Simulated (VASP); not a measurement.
# Na5As2S6 (a cell with a defect) in VASP: further runs

One crystal, Na5As2S6 (a cell with a defect), is run at these levels: PBE; tasks: single point.

Everything below comes from runs of VASP 6.6.1. Logs are shortened: lines on timing, memory, paths and dates and some standing lists are left out, and cuts for length are marked.

## (1) The structure

The cell holds a defect, 13 atoms: a = 6.805 Å, b = 6.843 Å, c = 6.793 Å, α = 104.15°, β = 101.95°, γ = 103.54°.

The cell was built by a generator and needn't be a form met in nature.

## (2) Single point, PBE

Input file INCAR:

```
PREC = Accurate
ENCUT = 520
EDIFF = 1E-7
ISMEAR = -1
SIGMA = 0.05
LREAL = F
LASPH = T
NELM = 100
ALGO = Fast
ISIF = 2
LWAVE = F
LCHARG = F
GGA = PE
NBANDS = 52
```

Input file KPOINTS:

```
Automatic mesh
0
Gamma
  3 3 3
```

Input file POSCAR:

```
Na5As2S6
1.0
    5.3476940000      3.0157850000      2.9348810000
   -5.3720940000      3.1266610000      2.8615050000
    0.0838210000     -6.1425810000      2.8983270000
Na As S
5 2 6
Direct
    0.4547013902      0.2616677640      0.9175496464
    0.9177417294      0.4713499459      0.2725841523
    0.2718797037      0.9179769475      0.4717551878
    0.7665659322      0.9661882530      0.4184402565
    0.9723361241      0.4284249751      0.7704296222
   -0.0031006968     -0.0022300969      0.9904950717
    0.4939472778      0.4952285141      0.4978136181
    0.5888570090      0.2462986206      0.2864228288
    0.2900529105      0.5806929353      0.2519872624
    0.2466151014      0.2933352263      0.5897843163
    0.7859958573      0.7525041465      0.0669483860
    0.7534724608      0.0936315700      0.7936488137
    0.0969181197      0.7952961178      0.7476533995
```

Potentials or basis: VASP PAW PBE potentials, release 64 (Na_pv, As, S).

Command:

```
$ cat potpaw_PBE.64/Na_pv/POTCAR potpaw_PBE.64/As/POTCAR potpaw_PBE.64/S/POTCAR > POTCAR
$ mpirun -np 1 vasp_std > vasp.out
```

OUTCAR:

```text
PREC = Accurate
   ENCUT = 520
   EDIFF = 1E-7
   ISMEAR = -1
   LREAL = F
   LASPH = T
   NELM = 100
   ISIF = 2
   GGA = PE

 ion  position               nearest neighbor table
   1  0.455  0.262  0.918-  10 2.47   8 2.52  12 2.74
   2  0.918  0.471  0.273-   8 2.44   9 2.51
   3  0.272  0.918  0.472-   9 2.47  10 2.55  13 2.62
   4  0.767  0.966  0.418-  12 2.51  11 2.52   8 2.72
   5  0.972  0.428  0.770-  12 2.48  13 2.51  10 2.65
   6  0.997  0.998  0.990-  11 2.18  13 2.21  12 2.23
   7  0.494  0.495  0.498-  10 2.21   9 2.23   8 2.25
   8  0.589  0.246  0.286-   7 2.25   2 2.44   1 2.52   4 2.72
   9  0.290  0.581  0.252-   7 2.23   3 2.47   2 2.51
  10  0.247  0.293  0.590-   7 2.21   1 2.47   3 2.55   5 2.65
  11  0.786  0.753  0.067-   6 2.18   4 2.52
  12  0.753  0.094  0.794-   6 2.23   5 2.48   4 2.51   1 2.74
  13  0.097  0.795  0.748-   6 2.21   5 2.51   3 2.62

  LATTYP: Found a triclinic cell.
 ALAT       =     6.7925419911
 B/A-ratio  =     1.5551464141
 C/A-ratio  =     1.0073957927
 COS(alpha) =     0.0063871835
 COS(beta)  =     0.2444604163
 COS(gamma) =     0.7764046729

  Lattice vectors:

 A1 = (   0.0838210000,  -6.1425810000,   2.8983270000)
 A2 = (  -5.2638730000,  -9.1583660000,  -0.0365540000)
 A3 = (   5.3720940000,  -3.1266610000,  -2.8615050000)

Analysis of symmetry for initial positions (statically):
=====================================================================
 Subroutine PRICEL returns:
 Original cell was already a primitive cell.

 Routine SETGRP: Setting up the symmetry group for a
 triclinic supercell.

 Subroutine GETGRP returns: Found  1 space group operations
 (whereof  1 operations were pure point group operations)
 out of a pool of  2 trial point group operations.

The static configuration has the point symmetry C_1 .

Analysis of symmetry for dynamics (positions and initial velocities):
=====================================================================
 Subroutine PRICEL returns:
 Original cell was already a primitive cell.

 Routine SETGRP: Setting up the symmetry group for a
 triclinic supercell.

 Subroutine GETGRP returns: Found  1 space group operations
 (whereof  1 operations were pure point group operations)
 out of a pool of  2 trial point group operations.

The dynamic configuration has the point symmetry C_1 .

 Subroutine INISYM returns: Found  1 space group operations
 (whereof  1 operations are pure point group operations),
 and found     1 'primitive' translations

----------------------------------------------------------------------------------------

                                     Primitive cell

  volume of cell :     286.2148

  direct lattice vectors                    reciprocal lattice vectors
     5.347694000  3.015785000  2.934881000     0.093073858  0.055238029  0.114377199
    -5.372094000  3.126661000  2.861505000    -0.093525838  0.053293412  0.115652419
     0.083821000 -6.142581000  2.898327000    -0.001910084 -0.108551039  0.115023790

  length of vectors
     6.804874486  6.842778224  6.792541991     0.157467859  0.157996051  0.158169051

  position of ions in fractional coordinates (direct lattice)
     0.454701390  0.261667764  0.917549646
     0.917741729  0.471349946  0.272584152
     0.271879704  0.917976948  0.471755188
     0.766565932  0.966188253  0.418440256
     0.972336124  0.428424975  0.770429622
     0.996899303  0.997769903  0.990495072
     0.493947278  0.495228514  0.497813618
     0.588857009  0.246298621  0.286422829
     0.290052911  0.580692935  0.251987262
     0.246615101  0.293335226  0.589784316
     0.785995857  0.752504147  0.066948386
     0.753472461  0.093631570  0.793648814
     0.096918120  0.795296118  0.747653400

  ion indices of the primitive-cell ions
   primitive index   ion index
                 1           1
                 2           2
                 3           3
                 4           4
                 5           5
                 6           6
                 7           7
                 8           8
                 9           9
                10          10
                11          11
                12          12
                13          13

----------------------------------------------------------------------------------------

 KPOINTS: Automatic mesh

Automatic generation of k-mesh.
 Grid dimensions read from file:
 generate k-points for:    3    3    3

 Generating k-lattice:

  Cartesian coordinates                     Fractional coordinates (reciprocal lattice)
     0.031024619  0.018412676  0.038125733     0.333333333 -0.000000000  0.000000000
    -0.031175279  0.017764471  0.038550806     0.000000000  0.333333333  0.000000000
    -0.000636695 -0.036183680  0.038341263     0.000000000  0.000000000  0.333333333

  Length of vectors
     0.052489286  0.052665350  0.052723017

  Shift w.r.t. Gamma in fractional coordinates (k-lattice)
     0.000000000  0.000000000  0.000000000

 Subroutine IBZKPT returns following result:
 ===========================================

 Found     14 irreducible k-points:

 Following reciprocal coordinates:
            Coordinates               Weight
  0.000000  0.000000  0.000000      1.000000
  0.333333 -0.000000 -0.000000      2.000000
 -0.000000  0.333333 -0.000000      2.000000
  0.333333  0.333333  0.000000      2.000000
 -0.333333  0.333333 -0.000000      2.000000
 -0.000000  0.000000  0.333333      2.000000
  0.333333  0.000000  0.333333      2.000000
 -0.333333  0.000000  0.333333      2.000000
 -0.000000  0.333333  0.333333      2.000000
  0.333333  0.333333  0.333333      2.000000
 -0.333333  0.333333  0.333333      2.000000
  0.000000 -0.333333  0.333333      2.000000
  0.333333 -0.333333  0.333333      2.000000
 -0.333333 -0.333333  0.333333      2.000000
   k-points           NKPTS =     14   k-points in BZ     NKDIM =     14   number of bands    NBANDS=     52
   number of dos      NEDOS =    301   number of ions     NIONS =     13
   total plane-waves  NPLWV = 157464
   dimension x,y,z NGX =    54 NGY =   54 NGZ =   54
   dimension x,y,z NGXF=   108 NGYF=  108 NGZF=  108
   ions per type =               5   2   6
   NGX,Y,Z   is equivalent  to a cutoff of  13.19, 13.12, 13.22 a.u.
   NGXF,Y,Z  is equivalent  to a cutoff of  26.38, 26.24, 26.43 a.u.
 SYSTEM =  unknown system
   PREC   = accura    normal or accurate (medium, high low for compatibility)
   ISTART =      0    job   : 0-new  1-cont  2-samecut
   ICHARG =      2    charge: 1-file 2-atom 10-const
   ISPIN  =      1    spin polarized calculation?
   LNONCOLLINEAR =      F non collinear calculations
   LSORBIT =      F    spin-orbit coupling
   LASPH  =      T    aspherical Exc in radial PAW
   ENCUT  =  520.0 eV  38.22 Ry    6.18 a.u.  12.65 12.72 12.63*2*pi/ulx,y,z
   NELM   =    100;   NELMIN=  2; NELMDL= -5     # of ELM steps
   EDIFF  = 0.1E-06   stopping-criterion for ELM
   LREAL  =      F    real-space projection
   EDIFFG = 0.1E-05   stopping-criterion for IOM
   NSW    =      0    number of steps for IOM
   IBRION =     -1    ionic relax: 0-MD 1-quasi-New 2-CG
   NFREE  =      0    steps in history (QN), initial steepest desc. (CG)
   ISIF   =      2    stress and relaxation
   ISYM   =      2    0-nonsym 1-usesym 2-fastsym
   POTIM  = 0.5000    time-step for ionic-motion
   TEBEG  =    0.0;   TEEND  =   0.0 temperature during run
   PSTRESS=    0.0 pullay stress
   NELECT =      81.0000    total number of electrons
   NUPDOWN=      -1.0000    fix difference up-down
   EMIN   =  10.00;   EMAX   =-10.00  energy-range for DOS
   EFERMI =   0.00;   METHOD = LEGACY
   ISMEAR =    -1;   SIGMA  =   0.05  broadening in eV -4-tet -1-fermi 0-gaus
   EFERMI_NEDOS =   21; number of points for ismear=-14 and -15
   IALGO  =     68    algorithm
   IMIX   =      4    mixing-type and parameters
     AMIX     =   0.40;   BMIX     =  1.00
     AMIX_MAG =   1.60;   BMIX_MAG =  1.00
  volume/ion in A,a.u.               =      22.02       148.57
  Fermi-wavevector in a.u.,A,eV,Ry     =   1.074828  2.031131 15.718215  1.155256
  Thomas-Fermi vector in A             =   2.210668
   LORBIT       =      0    0 simple, 1 ext, 2 COOP (PROOUT), +10 PAW based schemes
   GGA     = PE    functional components
   LHFCALC =     F    Hartree Fock is set to
   AEXX    =    0.0000 exact exchange contribution
   IVDW    =     0    specifies the selected vdW correction
   LEPSILON=     F    determine dielectric tensor
   LRPA    =     F    only Hartree local field effects (RPA)
 non-spin polarized calculation
 RMM-DIIS sequential band-by-band and
  energy-cutoff  :      520.00
  volume of cell :      286.21
 maximum number of plane-waves:      7725
 NGX is ok and might be reduce to    50
   NGX = 25   NGY = 25   NGZ = 25

 number of electron      80.9999986 magnetization

 Free energy of the ion-electron system (eV)
  ---------------------------------------------------
  ext. energy  EPLUGINS =         0.00000000
  ---------------------------------------------------
  free energy    TOTEN  =       -47.83666751 eV

  energy without entropy =      -47.78429477  energy(sigma->0) =      -47.81048114

 E-fermi :   1.8418     XC(G=0):  -8.5572

 val. band max:        1.8105647170   @ k =   0.0000   0.0000   0.0000
 cond. band min:       1.9081119611   @ k =   0.3333   0.0000   0.3333
 fundamental gap:      0.0975472441
 Fermi energy:         1.8418144594

 k-point     1 :       0.0000    0.0000    0.0000
  band No.  band energies     occupation
      1     -20.7138      2.00000
      2     -20.6903      2.00000
      3     -20.6788      2.00000
      4     -20.6714      2.00000
      5     -20.6445      2.00000
      6     -20.6352      2.00000
[... 44 lines left out ...]
     51       8.8182      0.00000
     52       9.0767      0.00000
[... 713 lines left out ...]
     51       8.1202      0.00000
     52       8.5253      0.00000

------------------------ aborting loop because EDIFF is reached ----------------------------------------

  FORCE on cell =-STRESS in cart. coord.  units (eV):
  Direction    XX          YY          ZZ          XY          YZ          ZX
  --------------------------------------------------------------------------------------
  -------------------------------------------------------------------------------------
  Total       10.7471934     16.1534797      7.7301186      0.5124718      1.2936841     -1.9031469
  in kB       60.1608020     90.4241933     43.2717752      2.8687223      7.2418046    -10.6534647
  external PRESSURE =      64.6189235 kB  Pullay stress =       0.0000000 kB

 VOLUME and BASIS-vectors are now :
 -----------------------------------------------------------------------------
  energy-cutoff  :      520.00
  volume of cell :      286.21
      direct lattice vectors                 reciprocal lattice vectors
     5.347694000  3.015785000  2.934881000     0.093073858  0.055238029  0.114377199
    -5.372094000  3.126661000  2.861505000    -0.093525838  0.053293412  0.115652419
     0.083821000 -6.142581000  2.898327000    -0.001910084 -0.108551039  0.115023790

 POSITION                                       TOTAL-FORCE (eV/Angst)
 -----------------------------------------------------------------------------------
      1.10281     -3.44669      4.74262         0.002261     -0.331754      0.329275
      2.39851      2.56709      4.83227         0.056147      0.296589      0.356751
     -3.43799      0.79234      4.79203        -0.172479      0.419523      0.365368
     -1.05602      2.76244      6.22731         0.095355      0.030108     -0.115103
      2.96280     -0.46053      6.31259        -0.240711      0.001521      0.501986
      0.05402      0.04193      8.65168         0.118536      0.170837     -0.298781
      0.02279     -0.01981      4.30960        -0.040975      0.119719     -0.270829
      1.84990      0.78658      3.26316         0.076019     -1.349297     -0.099543
     -1.54730      1.14252      3.24327         0.906864      1.077308     -0.039787
     -0.20757     -1.96190      3.27255        -0.715778      0.127042     -0.522911
      0.16635      4.31198      4.65414         0.573772     -0.523923     -0.504875
      3.59287     -2.30999      4.77953        -0.470572     -0.756289     -0.058880
     -3.69145     -1.81362      4.72713        -0.188438      0.718617      0.357329
 -----------------------------------------------------------------------------------
    total drift:                               -0.000116     -0.000092      0.001588

  FREE ENERGIE OF THE ION-ELECTRON SYSTEM (eV)
  ---------------------------------------------------
  free  energy   TOTEN  =       -47.8366675120 eV

  energy  without entropy=      -47.7842947696  energy(sigma->0) =      -47.81048114
```

It took 7 min on 1 thread of Intel Xeon Platinum 8259CL at 2.50GHz (Skylake/Cascade Lake), shared host; peak memory 0.48 GiB.

Results:

```yaml
Free_energy: -47.8367 eV
Pressure: 6.5 GPa
Largest_force: 1.409 eV/Å
Band_gap_on_the_k_mesh: none (metal or under the smearing width)
```

Forces in eV/Å, atoms in the order of the input:
```
Na   0.002 -0.332  0.329
Na   0.056  0.297  0.357
Na  -0.172  0.420  0.365
Na   0.095  0.030 -0.115
Na  -0.241  0.002  0.502
As   0.119  0.171 -0.299
As  -0.041  0.120 -0.271
S    0.076 -1.349 -0.100
S    0.907  1.077 -0.040
S   -0.716  0.127 -0.523
S    0.574 -0.524 -0.505
S   -0.471 -0.756 -0.059
S   -0.188  0.719  0.357
```

Stress tensor (GPa, compression positive):
```
 6.02  0.29 -1.07
 0.29  9.04  0.72
-1.07  0.72  4.33
```

## (3) Single point, PBE

Input file INCAR:

```
ALGO     = Fast           # electronic algorithm
EDIFF    = 1E-6           # SCF threshold, eV
ENCUT    = 520            # plane-wave cutoff, eV
GGA      = PE             # functional
ISIF     = 2              # what is computed and relaxed
ISMEAR   = -1             # smearing method
LASPH    = True           # aspherical terms in the spheres
LCHARG   = True           # write CHGCAR
LELF     = True           # ELF
LREAL    = False          # projectors in reciprocal space
LVHAR    = True         
LWAVE    = False          # write WAVECAR
NBANDS   = 52             # bands
NELM     = 100            # most SCF steps
PREC     = Accurate       # precision mode
SIGMA    = 0.05           # smearing width, eV
```

Input file KPOINTS:

```
k-points
0
Gamma
  3 3 3
```

Input file POSCAR:

```
Na5As2S6
1.0
    5.3476940000      3.0157850000      2.9348810000
   -5.3720940000      3.1266610000      2.8615050000
    0.0838210000     -6.1425810000      2.8983270000
Na As S
5 2 6
Direct
    0.4543474178      0.2619753264      0.9254258370
    0.9118274189      0.4767400995      0.2775511025
    0.2897165825      0.9249089696      0.4757315740
    0.7674677612      0.9674045721      0.4134948988
    0.9871986286      0.4506875995      0.7856738326
   -0.0081400783     -0.0078657710      0.9850155293
    0.4960807137      0.4933077339      0.4968523537
    0.5793229977      0.2280150032      0.3120209932
    0.3178889864      0.5680829463      0.2327216572
    0.2199681045      0.3070037880      0.5801063561
    0.7788304733      0.7342766405      0.0490579439
    0.7402675519      0.0990343996      0.8207222296
    0.1128245055      0.8171112304      0.7374214956
```

Potentials or basis: VASP PAW PBE potentials, release 64 (Na_pv, As, S).

Command:

```
$ cat potpaw_PBE.64/Na_pv/POTCAR potpaw_PBE.64/As/POTCAR potpaw_PBE.64/S/POTCAR > POTCAR
$ mpirun -np 1 vasp_std > vasp.out
```

Run time: 6.4 min. Hardware: 1 thread of Intel Xeon Platinum 8259CL at 2.50GHz (Skylake/Cascade Lake), shared host; peak memory 0.49 GiB.

Results (log left out):

| Item | Value |
| --- | --- |
| Free energy | -48.5689 eV |
| Pressure | 4.8 GPa |
| Largest force | 0.953 eV/Å |
| Band gap on the k mesh | none (metal or under the smearing width) |

Forces in eV/Å, atoms in the order of the input:
```
Na  -0.506 -0.314  0.080
Na   0.377  0.247  0.317
Na   0.012  0.933  0.160
Na   0.431 -0.324  0.157
Na  -0.428 -0.579  0.205
As   0.169 -0.027 -0.141
As  -0.294 -0.751 -0.073
S    0.276 -0.256 -0.219
S   -0.424  0.840 -0.152
S    0.282  0.239 -0.154
S    0.574 -0.441 -0.179
S   -0.090  0.539 -0.047
S   -0.380 -0.104  0.046
```

Stress tensor (GPa, compression positive):
```
 5.94  0.02 -0.80
 0.02  6.81  0.08
-0.80  0.08  1.76
```

Levels at points of the mesh, in eV from the Fermi level:
```tsv
k point	band 39	band 40	band 41	band 42	band 43	band 44
(0.00, 0.00, 0.00)	-0.23	-0.14	-0.01	3.17	3.46	3.65
```

## (4) Single point, PBE

Input file INCAR:

```
SYSTEM = Na5As2S6
PREC     = Accurate       ! precision mode
ENCUT    = 520            ! plane-wave cutoff, eV
EDIFF    = 1E-7           ! SCF threshold, eV
ISMEAR   = -1             ! smearing method
SIGMA    = 0.05           ! smearing width, eV
LREAL    = .FALSE.        ! projectors in reciprocal space
LASPH    = .TRUE.         ! aspherical terms in the spheres
NELM     = 100            ! most SCF steps
ALGO     = Fast           ! electronic algorithm
ISIF     = 2              ! what is computed and relaxed
LWAVE    = .FALSE.        ! write WAVECAR
LCHARG   = .TRUE.         ! write CHGCAR
GGA      = PE             ! functional
LELF     = .TRUE.         ! ELF
LVHAR    = .TRUE.       
NBANDS   = 52             ! bands
```

Input file KPOINTS:

```
Automatic mesh
0
G
  3 3 3
  0 0 0
```

Input file POSCAR:

```
Na5As2S6
1.0
    5.3476940000      3.0157850000      2.9348810000
   -5.3720940000      3.1266610000      2.8615050000
    0.0838210000     -6.1425810000      2.8983270000
Na As S
5 2 6
Direct
    0.4457729690      0.2681372295      0.9406231113
    0.9194311965      0.4843139456      0.2842050168
    0.3181471851      0.9424228078      0.4675453441
    0.7750869970      0.9619470288      0.4161937789
    0.9956667840      0.4786653088      0.8143871616
   -0.0137707656     -0.0153053469      0.9787294136
    0.4940501541      0.4901258840      0.4984106079
    0.5677518824      0.2035039832      0.3388672576
    0.3463200176      0.5624665263      0.2026887177
    0.1947322177      0.3176896988      0.5649850596
    0.7730652896      0.7055651218      0.0341984345
    0.7290238562      0.1074008338      0.8416133558
    0.1248855339      0.8431614760      0.7284223071
```

Command:

```
$ cat potpaw_PBE.64/Na_pv/POTCAR potpaw_PBE.64/As/POTCAR potpaw_PBE.64/S/POTCAR > POTCAR
$ mpirun -np 1 vasp_std > vasp.out
```

Wall time 8.7 min (1 thread of Intel Xeon Platinum 8259CL at 2.50GHz (Skylake/Cascade Lake), shared host); peak memory 0.48 GiB.

It converged, with:

- Free energy: -48.7382 eV
- Pressure: 3.2 GPa
- Largest force: 0.977 eV/Å
- Band gap on the k mesh: none (metal or under the smearing width)

Forces in eV/Å, atoms in the order of the input:
```
Na  -0.342 -0.186 -0.191
Na   0.493 -0.135  0.075
Na   0.019  0.325 -0.183
Na   0.788 -0.252  0.202
Na  -0.153 -0.363  0.040
As  -0.202 -0.464 -0.289
As  -0.575 -0.416 -0.593
S   -0.268  0.799  0.196
S   -0.529 -0.194  0.448
S    0.328  0.372  0.072
S    0.127  0.188  0.454
S    0.661  0.712  0.108
S   -0.348 -0.386 -0.339
```

Stress tensor (GPa, compression positive):
```
 4.92  0.44 -1.03
 0.44  4.42  0.04
-1.03  0.04  0.38
```

Levels at points of the mesh, in eV from the Fermi level:
```
           k point  band 38  band 39  band 40  band 41  band 42  band 43
(0.00, 0.00, 0.00)    -0.43    -0.24    -0.19     0.08     2.85     3.14
```
